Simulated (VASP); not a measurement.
Calculation: LDA (Ceperley-Alder, Perdew-Zunger), VASP's LDA PAW potentials (set 64) (plane waves; VASP).

VASP input:

File POSCAR:
```
Te2W
1
    3.4776605836    -0.0000000406    -0.0000000000
   -1.7388298635     3.0117422467     0.0000000000
   -0.0000000000    -0.0000000000    13.8242508404
W Te
2 4
Direct
  0.3333330000   0.6666670000   0.2500000000
  0.6666670000   0.3333330000   0.7500000000
  0.3333330000   0.6666670000   0.6192670139
  0.6666670000   0.3333330000   0.1192670139
  0.6666670000   0.3333330000   0.3807329861
  0.3333330000   0.6666670000   0.8807329861
```

**KPOINTS**
```
Regular mesh
0
Gamma
 17 17 4
0 0 0
```

INCAR:
```
LREAL  =  .FALSE.
CSHIFT  =  0.1
PREC  =  Accurate
LCHARG  =  .FALSE.
LWAVE  =  .FALSE.
ALGO  =  Normal   # blocked Davidson
NEDOS  =  1001
ENCUT  =  400
SYSTEM  =  Te2W
NELM  =  100   # most electronic steps
LASPH  =  .TRUE.
NBANDS  =  93
EDIFF  =  1E-7
LOPTICS  =  .TRUE.
ISMEAR  =  0   # Gaussian
SIGMA  =  0.01
LMAXMIX  =  6   # l cut-off of mixed one-centre charges
```

POTCAR, in this order: W_sv Te (LDA.64 set). Program: vasp_std.

Output

**OSZICAR**
```
       N       E                     dE             d eps       ncg     rms          rms(c)
DAV:   1     0.448212878451E+03    0.44821E+03   -0.17616E+04 18990   0.429E+02
DAV:   2    -0.163885774216E+02   -0.46460E+03   -0.44075E+03 20766   0.161E+02
DAV:   3    -0.450515273301E+02   -0.28663E+02   -0.27944E+02 21933   0.438E+01
DAV:   4    -0.454571126809E+02   -0.40559E+00   -0.40521E+00 21396   0.508E+00
DAV:   5    -0.454647138234E+02   -0.76011E-02   -0.76003E-02 21716   0.715E-01    0.287E+01
DAV:   6    -0.444162416517E+02    0.10485E+01   -0.10904E+00 21107   0.422E+00    0.125E+01
DAV:   7    -0.442998499651E+02    0.11639E+00   -0.81243E-01 20122   0.249E+00    0.497E+00
DAV:   8    -0.440666793365E+02    0.23317E+00   -0.30379E-01 20268   0.186E+00    0.994E-01
DAV:   9    -0.440644677963E+02    0.22115E-02   -0.34868E-02 21013   0.421E-01    0.711E-01
DAV:  10    -0.440643707553E+02    0.97041E-04   -0.82752E-04 21927   0.861E-02    0.372E-01
DAV:  11    -0.440643215528E+02    0.49203E-04   -0.96864E-05 21197   0.260E-02    0.101E-01
DAV:  12    -0.440643132341E+02    0.83187E-05   -0.15075E-05 20871   0.145E-02    0.654E-02
DAV:  13    -0.440643123756E+02    0.85850E-06   -0.66043E-06 20346   0.593E-03    0.105E-02
DAV:  14    -0.440643123547E+02    0.20887E-07   -0.29285E-07 20700   0.110E-03
   1 F= -.44064312E+02 E0= -.44064312E+02  d E =-.610996E-58
 imaginary and real dielectric function
```

File OUTCAR:
```
------------------------ aborting loop because EDIFF is reached ----------------------------------------
  FORCE on cell =-STRESS in cart. coord.  units (eV):
  Direction    XX          YY          ZZ          XY          YZ          ZX
  --------------------------------------------------------------------------------------
  Total        0.0165358      0.0165358      0.0332797      0.0000000      0.0000000      0.0000000
  in kB        0.1829738      0.1829737      0.3682501      0.0000000      0.0000000      0.0000000
  external PRESSURE =       0.2447325 kB  Pullay stress =       0.0000000 kB
  volume of cell :      144.79
      direct lattice vectors                 reciprocal lattice vectors
     3.477660584 -0.000000041  0.000000000     0.287549628  0.166016823  0.000000000
    -1.738829863  3.011742247  0.000000000     0.000000004  0.332033728  0.000000000
     0.000000000  0.000000000 13.824250840     0.000000000  0.000000000  0.072336650
  FREE ENERGIE OF THE ION-ELECTRON SYSTEM (eV)
  ---------------------------------------------------
  free  energy   TOTEN  =       -44.0643123547 eV

  energy  without entropy=      -44.0643123547  energy(sigma->0) =      -44.06431235

 plasma frequency squared (from intraband transitions) (eV^2)
  --------------------------------------------------------------------------------------
       0.000       0.000       0.000
       0.000       0.000       0.000
       0.000      -0.000       0.000

 plasma frequency squared (from interband transitions, int dw w eps(2)(w)) (eV^2)
  --------------------------------------------------------------------------------------
     453.971       0.000       0.000       0.000       0.000      -0.000
       0.000      -0.000     453.971       0.000      -0.000      -0.000
       0.000       0.000      -0.000       0.000     460.482       0.000
```
(Selected blocks of OUTCAR.)

The structure was generated: Te2W was put into the 2H-MoS2 type (P6_3/mmc), which need not be its known phase. It was relaxed first, which changed the volume by -19 %.
